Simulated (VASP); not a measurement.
# Cu5C2 in VASP: a series of runs, part 3 of 3

VASP 6.6.1. Earlier steps stand in the parts before.

**6. Single point, rev-vdW-DF2**

Contents of INCAR:

```
SYSTEM = Cu5C2
  PREC = Accurate
  ENCUT = 520
  EDIFF = 1E-6
  ISMEAR = -1
  SIGMA = 0.05
  LREAL = .FALSE.
  LASPH = .TRUE.
  NELM = 60
  ALGO = Normal
  ISIF = 2
  LWAVE = .FALSE.
  LCHARG = .FALSE.
  GGA = MK
  LUSE_VDW = .TRUE.
  AGGAC = 0.0
  PARAM1 = 0.1234
  PARAM2 = 0.711357
  ZAB_VDW = -1.8867
```

Contents of KPOINTS:

```
Automatic mesh
0
G
  12 12 1
  0 0 0
```

Contents of POSCAR:

```
Cu5C2
1.0
    2.5560000000      0.0000000000      0.0000000000
   -1.2780000000      2.2135609321      0.0000000000
    0.0000000000      0.0000000000     24.2480000000
Cu C
5 2
Direct
    0.0000000000      0.0000000000      0.2680633454
    0.3333333333      0.6666666667      0.3541322996
    0.6666666667      0.3333333333      0.4402012537
    0.0000000000      0.0000000000      0.5262702079
    0.3333333333      0.6666666667      0.6123391620
    0.3333333333      0.6666666667      0.7319366546
    0.6666666667      0.3333333333      0.7319366546
```

Potentials or basis: VASP PAW PBE potentials, release 64 (Cu, C).

Run with:

```console
$ cat potpaw_PBE.64/Cu/POTCAR potpaw_PBE.64/C/POTCAR > POTCAR
$ mpirun -np 1 vasp_std > vasp.out
```

OUTCAR:

```text
SYSTEM = Cu5C2
   PREC = Accurate
   ENCUT = 520
   EDIFF = 1E-6
   ISMEAR = -1
   LREAL = .FALSE.
   LASPH = .TRUE.
   NELM = 60
   ISIF = 2
   GGA = MK

 ion  position               nearest neighbor table
   1  0.000  0.000  0.268-   2 2.56   2 2.56   2 2.56
   2  0.333  0.667  0.354-   3 2.56   3 2.56   3 2.56   1 2.56   1 2.56   1 2.56
   3  0.667  0.333  0.440-   2 2.56   2 2.56   2 2.56   4 2.56   4 2.56   4 2.56
   4  0.000  0.000  0.526-   5 2.56   5 2.56   5 2.56   3 2.56   3 2.56   3 2.56
   5  0.333  0.667  0.612-   4 2.56   4 2.56   4 2.56
   6  0.333  0.667  0.732-   7 1.48   7 1.48   7 1.48
   7  0.667  0.333  0.732-   6 1.48   6 1.48   6 1.48

  LATTYP: Found a hexagonal cell.
 ALAT       =     2.5560000000
 C/A-ratio  =     9.4866979656

  Lattice vectors:

 A1 = (   2.5560000000,   0.0000000000,   0.0000000000)
 A2 = (  -1.2780000000,   2.2135609321,   0.0000000000)
 A3 = (   0.0000000000,   0.0000000000,  24.2480000000)

Analysis of symmetry for initial positions (statically):
=====================================================================
 Subroutine PRICEL returns:
 Original cell was already a primitive cell.

 Routine SETGRP: Setting up the symmetry group for a
 hexagonal supercell.

 Subroutine GETGRP returns: Found  6 space group operations
 (whereof  6 operations were pure point group operations)
 out of a pool of 24 trial point group operations.

The static configuration has the point symmetry C_3v.

Analysis of symmetry for dynamics (positions and initial velocities):
=====================================================================
 Subroutine PRICEL returns:
 Original cell was already a primitive cell.

 Routine SETGRP: Setting up the symmetry group for a
 hexagonal supercell.

 Subroutine GETGRP returns: Found  6 space group operations
 (whereof  6 operations were pure point group operations)
 out of a pool of 24 trial point group operations.

The dynamic configuration has the point symmetry C_3v.

 Subroutine INISYM returns: Found  6 space group operations
 (whereof  6 operations are pure point group operations),
 and found     1 'primitive' translations

----------------------------------------------------------------------------------------

                                     Primitive cell

  volume of cell :     137.1918

  direct lattice vectors                    reciprocal lattice vectors
     2.556000000  0.000000000  0.000000000     0.391236307  0.225880387  0.000000000
    -1.278000000  2.213560932  0.000000000     0.000000000  0.451760774  0.000000000
     0.000000000  0.000000000 24.248000000     0.000000000  0.000000000  0.041240515

  length of vectors
     2.556000000  2.556000000 24.248000000     0.451760774  0.451760774  0.041240515

  position of ions in fractional coordinates (direct lattice)
     0.000000000  0.000000000  0.268063345
     0.333333333  0.666666667  0.354132300
     0.666666667  0.333333333  0.440201254
     0.000000000  0.000000000  0.526270208
     0.333333333  0.666666667  0.612339162
     0.333333333  0.666666667  0.731936655
     0.666666667  0.333333333  0.731936655

  ion indices of the primitive-cell ions
   primitive index   ion index
[... 38 lines left out ...]
  0.166667 -0.000000  0.000000      6.000000
  0.250000 -0.000000  0.000000      6.000000
  0.333333  0.000000  0.000000      6.000000
  0.416667 -0.000000  0.000000      6.000000
[... 11 lines left out ...]
  0.333333  0.250000  0.000000     12.000000
  0.333333  0.333333  0.000000      2.000000
   k-points           NKPTS =     19   k-points in BZ     NKDIM =     19   number of bands    NBANDS=     37
   number of dos      NEDOS =    301   number of ions     NIONS =      7
   total plane-waves  NPLWV =  72000
   dimension x,y,z NGX =    20 NGY =   20 NGZ =  180
   dimension x,y,z NGXF=    40 NGYF=   40 NGZF=  360
   ions per type =               5   2
   NGX,Y,Z   is equivalent  to a cutoff of  13.01, 13.01, 12.34 a.u.
   NGXF,Y,Z  is equivalent  to a cutoff of  26.02, 26.02, 24.68 a.u.
 SYSTEM =  Cu5C2
   PREC   = accura    normal or accurate (medium, high low for compatibility)
   ISTART =      0    job   : 0-new  1-cont  2-samecut
   ICHARG =      2    charge: 1-file 2-atom 10-const
   ISPIN  =      1    spin polarized calculation?
   LNONCOLLINEAR =      F non collinear calculations
   LSORBIT =      F    spin-orbit coupling
   LASPH  =      T    aspherical Exc in radial PAW
   ENCUT  =  520.0 eV  38.22 Ry    6.18 a.u.   4.75  4.75 45.09*2*pi/ulx,y,z
   NELM   =     60;   NELMIN=  2; NELMDL= -5     # of ELM steps
   EDIFF  = 0.1E-05   stopping-criterion for ELM
   LREAL  =      F    real-space projection
   EDIFFG = 0.1E-04   stopping-criterion for IOM
   NSW    =      0    number of steps for IOM
   IBRION =     -1    ionic relax: 0-MD 1-quasi-New 2-CG
   NFREE  =      0    steps in history (QN), initial steepest desc. (CG)
   ISIF   =      2    stress and relaxation
   ISYM   =      2    0-nonsym 1-usesym 2-fastsym
   POTIM  = 0.5000    time-step for ionic-motion
   TEBEG  =    0.0;   TEEND  =   0.0 temperature during run
   PSTRESS=    0.0 pullay stress
   NELECT =      63.0000    total number of electrons
   NUPDOWN=      -1.0000    fix difference up-down
   EMIN   =  10.00;   EMAX   =-10.00  energy-range for DOS
   EFERMI =   0.00;   METHOD = LEGACY
   ISMEAR =    -1;   SIGMA  =   0.05  broadening in eV -4-tet -1-fermi 0-gaus
   EFERMI_NEDOS =   21; number of points for ismear=-14 and -15
   IALGO  =     38    algorithm
   IMIX   =      4    mixing-type and parameters
     AMIX     =   0.40;   BMIX     =  1.00
     AMIX_MAG =   1.60;   BMIX_MAG =  1.00
  volume/ion in A,a.u.               =      19.60       132.26
  Fermi-wavevector in a.u.,A,eV,Ry     =   1.263026  2.386773 21.704483  1.595234
  Thomas-Fermi vector in A             =   2.396404
   LORBIT       =      0    0 simple, 1 ext, 2 COOP (PROOUT), +10 PAW based schemes
   GGA     = MK    functional components
   LHFCALC =     F    Hartree Fock is set to
   AEXX    =    0.0000 exact exchange contribution
   IVDW_NL    =     1    kernel type
   BPARAM     = 6.3000
   IVDW    =     0    specifies the selected vdW correction
   LEPSILON=     F    determine dielectric tensor
   LRPA    =     F    only Hartree local field effects (RPA)
 non-spin polarized calculation
  energy-cutoff  :      520.00
  volume of cell :      137.19
 maximum number of plane-waves:      3713
 NGX is ok and might be reduce to    20
   NGX =  9   NGY =  9   NGZ = 91

 number of electron      63.0000005 magnetization

 Free energy of the ion-electron system (eV)
  ---------------------------------------------------
  ext. energy  EPLUGINS =         0.00000000
  ---------------------------------------------------
  free energy    TOTEN  =       -21.35463364 eV

  energy without entropy =      -21.33972526  energy(sigma->0) =      -21.34717945

 E-fermi :   1.8821     XC(G=0):  -7.7670

 val. band max:        1.8431675102   @ k =   0.1667   0.1667   0.0000
 cond. band min:       1.9007892952   @ k =   0.0000   0.0000   0.0000
 fundamental gap:      0.0576217850
 Fermi energy:         1.8821033088

 k-point     1 :       0.0000    0.0000    0.0000
  band No.  band energies     occupation
      1     -17.3773      2.00000
      2      -7.1284      2.00000
      3      -6.4464      2.00000
      4      -5.9021      2.00000
      5      -4.8159      2.00000
      6      -3.6601      2.00000
[... 749 lines left out ...]
     36       6.2689      0.00000
     37       7.2199      0.00000

------------------------ aborting loop because EDIFF is reached ----------------------------------------

  FORCE on cell =-STRESS in cart. coord.  units (eV):
  Direction    XX          YY          ZZ          XY          YZ          ZX
  --------------------------------------------------------------------------------------
  -------------------------------------------------------------------------------------
  Total       -5.5670881     -5.5670881     -0.8061633      0.0000000     -0.0000000      0.0000000
  in kB      -65.0145288    -65.0145288     -9.4146752      0.0000000     -0.0000000      0.0000000
  external PRESSURE =     -46.4812443 kB  Pullay stress =       0.0000000 kB

 VOLUME and BASIS-vectors are now :
 -----------------------------------------------------------------------------
  energy-cutoff  :      520.00
  volume of cell :      137.19
      direct lattice vectors                 reciprocal lattice vectors
     2.556000000  0.000000000  0.000000000     0.391236307  0.225880387  0.000000000
    -1.278000000  2.213560932  0.000000000     0.000000000  0.451760774  0.000000000
     0.000000000  0.000000000 24.248000000     0.000000000  0.000000000  0.041240515

 POSITION                                       TOTAL-FORCE (eV/Angst)
 -----------------------------------------------------------------------------------
      0.00000      0.00000      6.50000        -0.000000     -0.000000      0.090052
     -0.00000      1.47571      8.58700         0.000000      0.000000      0.029717
      1.27800      0.73785     10.67400        -0.000000      0.000000      0.017602
      0.00000      0.00000     12.76100        -0.000000     -0.000000      0.004355
     -0.00000      1.47571     14.84800         0.000000     -0.000000     -0.212669
     -0.00000      1.47571     17.74800         0.000000     -0.000000     -0.013026
      1.27800      0.73785     17.74800        -0.000000     -0.000000      0.083969
 -----------------------------------------------------------------------------------
    total drift:                                0.000002     -0.000000     -0.001336

  FREE ENERGIE OF THE ION-ELECTRON SYSTEM (eV)
  ---------------------------------------------------
  free  energy   TOTEN  =       -21.3546336391 eV

  energy  without entropy=      -21.3397252562  energy(sigma->0) =      -21.34717945

Total vdW correction in eV:     11.0386679
```

It took 4.6 min on 1 thread of Intel Xeon 6975P-C (Granite Rapids), shared host; peak memory 0.66 GiB.

Results:

```
Free energy            : -21.3546 eV
Largest force          : 0.213 eV/Å
Band gap on the k mesh : none (metal or under the smearing width)
```

Forces on the atoms (eV/Å):
```
Cu   0.000  0.000  0.090
Cu   0.000  0.000  0.030
Cu   0.000  0.000  0.018
Cu   0.000  0.000  0.004
Cu   0.000  0.000 -0.213
C    0.000  0.000 -0.013
C    0.000  0.000  0.084
```

Caveat: the PAW data sets were made with another functional, which shifts forces and pressure a little.

**7. Overview**

```tsv
level	gap on the mesh (eV)	largest force (eV/Å)
vdW-DF	none	0.30
vdW-DF2	none	0.48
optB88-vdW	none	0.17
optB86b-vdW	none	0.22
rev-vdW-DF2	none	0.21
```

Alike in all rows: task single point; potentials or basis VASP PAW PBE potentials, release 64 (Cu, C); no spin polarisation; cell as given; k mesh 12 × 12 × 1; cutoff (eV) 520; smearing fermi-dirac 0.05 eV.

Every run on the cell as given and a fine mesh finds a metal.

Caveats: the PAW data sets were made with another functional, which shifts forces and pressure a little.

Total energies depend on the potentials used, so only differences within one code and one set of settings carry meaning.
